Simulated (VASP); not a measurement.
# AgSn (a cell with a defect) in VASP: further runs, part 2 of 3

VASP 6.6.1. The steps go on from the part before.

## 3. Single point, LDA

File INCAR:

```
ALGO = Fast
EDIFF = 1E-7
ENCUT = 520
GGA = CA
ISIF = 2
ISMEAR = -1
LASPH = True
LCHARG = True
LELF = True
LREAL = False
LVHAR = True
LWAVE = False
NBANDS = 33
NELM = 100
PREC = Accurate
SIGMA = 0.1
```

File KPOINTS:

```
k-points
0
Gamma
  3 3 3
```

File POSCAR:

```
AgSn
1.0
    0.0010130000      4.7049860000      0.0033110000
    4.7159200000      0.0010130000     -0.0023060000
    2.3612320000      2.3490290000     -5.6520240000
Ag Sn
2 2
Direct
    0.7510066712      0.2260586543      0.4982850908
    0.2488784036      0.7604777995      0.4737515932
    0.3836537450      0.3527836014      0.3234439129
    0.6898801918      0.6701518444      0.6464945696
```

Potentials or basis: VASP PAW LDA potentials, release 64 (Ag, Sn_d).

On the command line:

```console
$ cat potpaw_LDA.64/Ag/POTCAR potpaw_LDA.64/Sn_d/POTCAR > POTCAR
$ mpirun -np 1 vasp_std > vasp.out
```

OUTCAR:

```text
EDIFF = 1E-7
   ENCUT = 520
   GGA = CA
   ISIF = 2
   ISMEAR = -1
   LASPH = True
   LREAL = False
   NELM = 100
   PREC = Accurate

 ion  position               nearest neighbor table
   1  0.751  0.226  0.498-   3 2.36   4 2.42   4 2.58   3 2.76   2 3.21   2 3.31   2 3.36   2 3.45

   2  0.249  0.760  0.474-   4 2.43   3 2.45   3 2.60   4 2.67   1 3.21   1 3.31   1 3.36   1 3.45

   3  0.384  0.353  0.323-   1 2.36   2 2.45   2 2.60   1 2.76   4 3.64
   4  0.690  0.670  0.646-   1 2.42   2 2.43   1 2.58   2 2.67   3 3.64

  LATTYP: Found a triclinic cell.
 ALAT       =     6.5621164008
 B/A-ratio  =     0.7169923523
 C/A-ratio  =     0.7186584913
 COS(alpha) =     0.0004297635
 COS(beta)  =     0.3586408071
 COS(gamma) =     0.3598617527

  Lattice vectors:

 A1 = (  -2.3557010000,  -2.3569700000,  -5.6530290000)
 A2 = (  -0.0010130000,  -4.7049860000,  -0.0033110000)
 A3 = (  -4.7159200000,  -0.0010130000,   0.0023060000)

Analysis of symmetry for initial positions (statically):
=====================================================================
 Subroutine PRICEL returns:
 Original cell was already a primitive cell.

 Routine SETGRP: Setting up the symmetry group for a
 triclinic supercell.

 Subroutine GETGRP returns: Found  1 space group operations
 (whereof  1 operations were pure point group operations)
 out of a pool of  2 trial point group operations.

The static configuration has the point symmetry C_1 .

Analysis of symmetry for dynamics (positions and initial velocities):
=====================================================================
 Subroutine PRICEL returns:
 Original cell was already a primitive cell.

 Routine SETGRP: Setting up the symmetry group for a
 triclinic supercell.

 Subroutine GETGRP returns: Found  1 space group operations
 (whereof  1 operations were pure point group operations)
 out of a pool of  2 trial point group operations.

The dynamic configuration has the point symmetry C_1 .

 Subroutine INISYM returns: Found  1 space group operations
 (whereof  1 operations are pure point group operations),
 and found     1 'primitive' translations

----------------------------------------------------------------------------------------

                                     Primitive cell

  volume of cell :     125.4201

  direct lattice vectors                    reciprocal lattice vectors
     0.001013000  4.704986000  0.003311000    -0.000002461  0.212478341  0.088306768
     4.715920000  0.001013000 -0.002306000     0.212091030 -0.000107985  0.088559862
     2.361232000  2.349029000 -5.652024000    -0.000086534  0.000124516 -0.176912171

  length of vectors
     4.704987274  4.715920673  6.560390926     0.230098089  0.229837912  0.176912236

  position of ions in fractional coordinates (direct lattice)
     0.751006671  0.226058654  0.498285091
     0.248878404  0.760477800  0.473751593
     0.383653745  0.352783601  0.323443913
     0.689880192  0.670151844  0.646494570

  ion indices of the primitive-cell ions
   primitive index   ion index
                 1           1
                 2           2
                 3           3
                 4           4

[... 29 lines left out ...]
  0.333333 -0.000000  0.000000      2.000000
 -0.000000  0.333333  0.000000      2.000000
  0.333333  0.333333  0.000000      2.000000
 -0.333333  0.333333 -0.000000      2.000000
  0.000000  0.000000  0.333333      2.000000
  0.333333 -0.000000  0.333333      2.000000
 -0.333333  0.000000  0.333333      2.000000
  0.000000  0.333333  0.333333      2.000000
  0.333333  0.333333  0.333333      2.000000
 -0.333333  0.333333  0.333333      2.000000
  0.000000 -0.333333  0.333333      2.000000
  0.333333 -0.333333  0.333333      2.000000
 -0.333333 -0.333333  0.333333      2.000000
   k-points           NKPTS =     14   k-points in BZ     NKDIM =     14   number of bands    NBANDS=     33
   number of dos      NEDOS =    301   number of ions     NIONS =      4
   total plane-waves  NPLWV =  64800
   dimension x,y,z NGX =    36 NGY =   36 NGZ =   50
   dimension x,y,z NGXF=    72 NGYF=   72 NGZF=  100
   ions per type =               2   2
   NGX,Y,Z   is equivalent  to a cutoff of  12.72, 12.69, 12.67 a.u.
   NGXF,Y,Z  is equivalent  to a cutoff of  25.44, 25.38, 25.34 a.u.
 SYSTEM =  unknown system
   PREC   = accura    normal or accurate (medium, high low for compatibility)
   ISTART =      0    job   : 0-new  1-cont  2-samecut
   ICHARG =      2    charge: 1-file 2-atom 10-const
   ISPIN  =      1    spin polarized calculation?
   LNONCOLLINEAR =      F non collinear calculations
   LSORBIT =      F    spin-orbit coupling
   LASPH  =      T    aspherical Exc in radial PAW
   ENCUT  =  520.0 eV  38.22 Ry    6.18 a.u.   8.75  8.77 12.20*2*pi/ulx,y,z
   NELM   =    100;   NELMIN=  2; NELMDL= -5     # of ELM steps
   EDIFF  = 0.1E-06   stopping-criterion for ELM
   LREAL  =      F    real-space projection
   EDIFFG = 0.1E-05   stopping-criterion for IOM
   NSW    =      0    number of steps for IOM
   IBRION =     -1    ionic relax: 0-MD 1-quasi-New 2-CG
   NFREE  =      0    steps in history (QN), initial steepest desc. (CG)
   ISIF   =      2    stress and relaxation
   ISYM   =      2    0-nonsym 1-usesym 2-fastsym
   POTIM  = 0.5000    time-step for ionic-motion
   TEBEG  =    0.0;   TEEND  =   0.0 temperature during run
   PSTRESS=    0.0 pullay stress
   NELECT =      50.0000    total number of electrons
   NUPDOWN=      -1.0000    fix difference up-down
   EMIN   =  10.00;   EMAX   =-10.00  energy-range for DOS
   EFERMI =   0.00;   METHOD = LEGACY
   ISMEAR =    -1;   SIGMA  =   0.10  broadening in eV -4-tet -1-fermi 0-gaus
   EFERMI_NEDOS =   21; number of points for ismear=-14 and -15
   IALGO  =     68    algorithm
   IMIX   =      4    mixing-type and parameters
     AMIX     =   0.40;   BMIX     =  1.00
     AMIX_MAG =   1.60;   BMIX_MAG =  1.00
  volume/ion in A,a.u.               =      31.36       211.59
  Fermi-wavevector in a.u.,A,eV,Ry     =   1.204876  2.276886 19.751946  1.451727
  Thomas-Fermi vector in A             =   2.340589
   LORBIT       =      0    0 simple, 1 ext, 2 COOP (PROOUT), +10 PAW based schemes
   GGA     = CA    functional components
   LHFCALC =     F    Hartree Fock is set to
   AEXX    =    0.0000 exact exchange contribution
   IVDW    =     0    specifies the selected vdW correction
   LEPSILON=     F    determine dielectric tensor
   LRPA    =     F    only Hartree local field effects (RPA)
 non-spin polarized calculation
 RMM-DIIS sequential band-by-band and
  energy-cutoff  :      520.00
  volume of cell :      125.42
 maximum number of plane-waves:      3403
   NGX = 17   NGY = 17   NGZ = 25

 number of electron      49.9999994 magnetization

 Free energy of the ion-electron system (eV)
  ---------------------------------------------------
  ext. energy  EPLUGINS =         0.00000000
  ---------------------------------------------------
  free energy    TOTEN  =       -13.38365669 eV

  energy without entropy =      -13.35472544  energy(sigma->0) =      -13.36919106

 E-fermi :   4.3397     XC(G=0):  -8.9795

 val. band max:        4.3264345766   @ k =  -0.3333   0.0000   0.3333
 cond. band min:       4.8226301320   @ k =  -0.3333   0.3333  -0.0000
 fundamental gap:      0.4961955554
 Fermi energy:         4.3396774583

 k-point     1 :       0.0000    0.0000    0.0000
  band No.  band energies     occupation
      1     -17.2136      2.00000
      2     -17.1979      2.00000
      3     -17.1187      2.00000
      4     -17.1140      2.00000
      5     -17.1118      2.00000
      6     -17.1045      2.00000
[... 493 lines left out ...]
     32      11.0921      0.00000
     33      11.2499      0.00000

------------------------ aborting loop because EDIFF is reached ----------------------------------------

  FORCE on cell =-STRESS in cart. coord.  units (eV):
  Direction    XX          YY          ZZ          XY          YZ          ZX
  --------------------------------------------------------------------------------------
  -------------------------------------------------------------------------------------
  Total       11.5451363     11.4469515      1.6028319     -0.8860751     -0.9679815      0.5202042
  in kB      147.4832214    146.2289607     20.4753593    -11.3191571    -12.3654691      6.6453430
  external PRESSURE =     104.7291804 kB  Pullay stress =       0.0000000 kB

 VOLUME and BASIS-vectors are now :
 -----------------------------------------------------------------------------
  energy-cutoff  :      520.00
  volume of cell :      125.42
      direct lattice vectors                 reciprocal lattice vectors
     0.001013000  4.704986000  0.003311000    -0.000002461  0.212478341  0.088306768
     4.715920000  0.001013000 -0.002306000     0.212091030 -0.000107985  0.088559862
     2.361232000  2.349029000 -5.652024000    -0.000086534  0.000124516 -0.176912171

 POSITION                                       TOTAL-FORCE (eV/Angst)
 -----------------------------------------------------------------------------------
      2.24340      4.70419     -2.81435         0.997827      2.754613     -0.259765
      4.70524      2.28460     -2.67859         1.243595      1.138086      0.104895
      2.42781      2.56522     -1.82766        -0.891134     -2.487718      2.574887
      4.68761      4.76519     -3.65326        -1.350287     -1.404981     -2.420017
 -----------------------------------------------------------------------------------
    total drift:                               -0.000501      0.000113      0.000306

  FREE ENERGIE OF THE ION-ELECTRON SYSTEM (eV)
  ---------------------------------------------------
  free  energy   TOTEN  =       -13.3836566900 eV

  energy  without entropy=      -13.3547254400  energy(sigma->0) =      -13.36919106
```

stdout:

```text
POSCAR found type information on POSCAR AgSn
 POSCAR found :  2 types and       4 ions
 scaLAPACK will be used
 LDA part: xc-table for (Slater(with rela. corr.)+CA(PZ))
 , standard interpolation
 POSCAR, INCAR and KPOINTS ok, starting setup
 FFT: planning ... GRIDC
 FFT: planning ... GRID_SOFT
 FFT: planning ... GRID
 WAVECAR not read
 entering main loop
```

It took 44 s on 1 thread of Intel Xeon Platinum 8488C (Sapphire Rapids), shared host; peak memory 0.21 GiB.

What came out:

```
Free energy            : -13.3837 eV
Pressure               : 10.5 GPa
Largest force          : 3.690 eV/Å
Band gap on the k mesh : none (metal or under the smearing width)
```

Forces on the atoms (eV/Å):
```
Ag   0.998  2.755 -0.260
Ag   1.244  1.138  0.105
Sn  -0.891 -2.488  2.575
Sn  -1.350 -1.405 -2.420
```

Stress tensor (GPa, compression positive):
```
14.75 -1.13  0.66
-1.13 14.62 -1.24
 0.66 -1.24  2.05
```

Levels at points of the mesh, in eV from the Fermi level:
```tsv
k point	band 21	band 22	band 23	band 24	band 25	band 26	band 27	band 28	band 29	band 30
(0.00, 0.00, 0.00)	-5.00	-3.72	-1.78	-1.60	-0.79	1.49	1.87	2.50	2.70	3.90
```

Caveat: the k mesh is coarse (spacing up to 0.48 Å⁻¹), so the values aren't converged.

[end of part 2 of 3]
